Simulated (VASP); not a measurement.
These are PBEsol GGA with spin-orbit coupling, VASP's PBE PAW potentials (set 64) (plane waves; VASP) values and carry that method's errors.

Input for VASP

File KPOINTS_OPT:
```
k-points along high-symmetry lines
5
Line-mode
Reciprocal
  0.000000   0.000000   0.000000 ! GAMMA
  0.000000   0.000000   0.500000 ! X

  0.000000   0.000000   0.500000 ! X
  0.250000   0.250000   0.250000 ! P

  0.250000   0.250000   0.250000 ! P
  0.000000   0.500000   0.000000 ! N

  0.000000   0.500000   0.000000 ! N
  0.000000   0.000000   0.000000 ! GAMMA

  0.000000   0.000000   0.000000 ! GAMMA
  0.500000   0.500000  -0.500000 ! M

  0.500000   0.500000  -0.500000 ! M
  0.294152   0.705848  -0.294152 ! S

 -0.294152   0.294152   0.294152 ! S_0
  0.000000   0.000000   0.000000 ! GAMMA

  0.000000   0.000000   0.500000 ! X
 -0.088305   0.088305   0.500000 ! R

  0.500000   0.500000  -0.088305 ! G
  0.500000   0.500000  -0.500000 ! M
```

**INCAR**
```
SYSTEM = HgBr
PREC = Accurate
ENCUT = 400
EDIFF = 1E-6
NELM = 100
ALGO = Normal
LREAL = .FALSE.
LASPH = .TRUE.
ISMEAR = 0
SIGMA = 0.05
GGA = PS
LMAXMIX = 6
LWAVE = .FALSE.
LCHARG = .FALSE.
LSORBIT = .TRUE.
MAGMOM = 0 0 0 0 0 0 0 0 0 0 0 0
GGA_COMPAT = .FALSE.
```

KPOINTS:
```
Automatic mesh
0
Gamma
6 6 6
0 0 0
```

File POSCAR:
```
HgBr
1
   -2.3003993501     2.3003993501     5.6137898026
    2.3003993501    -2.3003993501     5.6137898026
    2.3003993501     2.3003993501    -5.6137898026
Hg Br
2 2
Direct
  0.8845362514   0.8845362514   0.0000000000
  0.1154637486   0.1154637486   0.0000000000
  0.6551010295   0.6551010295   0.0000000000
  0.3448989705   0.3448989705   0.0000000000
```

POTCAR, in this order: Hg Br (PBE.64 set). Program: vasp_ncl.

Output

### OSZICAR
```
       N       E                     dE             d eps       ncg     rms          rms(c)
DAV:   1     0.252472622530E+03    0.25247E+03   -0.15320E+04  2760   0.120E+03
DAV:   2     0.105543872789E+02   -0.24192E+03   -0.23381E+03  3166   0.314E+02
DAV:   3    -0.731149284560E+01   -0.17866E+02   -0.17700E+02  3220   0.814E+01
DAV:   4    -0.757528300941E+01   -0.26379E+00   -0.26340E+00  3074   0.969E+00
DAV:   5    -0.757844198340E+01   -0.31590E-02   -0.31587E-02  3150   0.956E-01    0.115E+01
DAV:   6    -0.698162544400E+01    0.59682E+00   -0.11689E+00  3428   0.145E+01    0.825E+00
DAV:   7    -0.696721522886E+01    0.14410E-01   -0.64544E-01  3026   0.481E+00    0.448E+00
DAV:   8    -0.696098776387E+01    0.62275E-02   -0.45607E-02  3028   0.204E+00    0.147E+00
DAV:   9    -0.695979554488E+01    0.11922E-02   -0.92415E-03  3048   0.742E-01    0.279E-01
DAV:  10    -0.695959901503E+01    0.19653E-03   -0.27042E-03  3070   0.577E-01    0.998E-02
DAV:  11    -0.695964153458E+01   -0.42520E-04   -0.23627E-04  3090   0.988E-02    0.501E-02
DAV:  12    -0.695966647503E+01   -0.24940E-04   -0.17758E-04  3212   0.138E-01    0.323E-02
DAV:  13    -0.695965858310E+01    0.78919E-05   -0.30381E-05  3162   0.550E-02    0.120E-02
DAV:  14    -0.695965826773E+01    0.31537E-06   -0.51515E-06  2676   0.147E-02
   1 F= -.69596583E+01 E0= -.69596583E+01  d E =-.498389E-13  mag=     0.0000    -0.0000    -0.0000
       N       E                     dE             ncg
       N       E                     dE             ncg
```

OUTCAR:
```
------------------------ aborting loop because EDIFF is reached ----------------------------------------
  FORCE on cell =-STRESS in cart. coord.  units (eV):
  Direction    XX          YY          ZZ          XY          YZ          ZX
  --------------------------------------------------------------------------------------
  Total       -0.0629569     -0.0629569     -0.4969638      0.0000000      0.0000000      0.0000000
  in kB       -0.8488507     -0.8488507     -6.7005848      0.0000000      0.0000000      0.0000000
  external PRESSURE =      -2.7994287 kB  Pullay stress =       0.0000000 kB
  volume of cell :      118.83
      direct lattice vectors                 reciprocal lattice vectors
    -2.300399350  2.300399350  5.613789803     0.000000000  0.217353565  0.089066391
     2.300399350 -2.300399350  5.613789803     0.217353565  0.000000000  0.089066391
     2.300399350  2.300399350 -5.613789803     0.217353565  0.217353565  0.000000000
 POSITION                                       TOTAL-FORCE (eV/Angst)
 -----------------------------------------------------------------------------------
      0.00000      0.00000      9.93120         0.000000      0.000000      0.020388
      0.00000      0.00000      1.29638        -0.000000     -0.000000     -0.020388
      0.00000      0.00000      7.35520        -0.000000     -0.000000      0.036367
      0.00000      0.00000      3.87238         0.000000      0.000000     -0.036367
 -----------------------------------------------------------------------------------
    total drift:                               -0.000000     -0.000000      0.000000
  FREE ENERGIE OF THE ION-ELECTRON SYSTEM (eV)
  ---------------------------------------------------
  free  energy   TOTEN  =        -6.9596582677 eV

  energy  without entropy=       -6.9596582677  energy(sigma->0) =       -6.95965827

 Ion:    1  E_soc:     -0.5161295

 Ion:    2  E_soc:     -0.5161295

 Ion:    3  E_soc:     -0.0617847

 Ion:    4  E_soc:     -0.0617847
```
(Selected blocks of OUTCAR.)

Without a dispersion term in the relaxation, distances and binding between the weakly bound layers, chains or molecules are unreliable, and so is what depends on them.

The structure comes from a computed database's HgBr entry (I4/mmm); how it stands against other phases isn't given here. It was relaxed first, which changed the volume by -6 %.
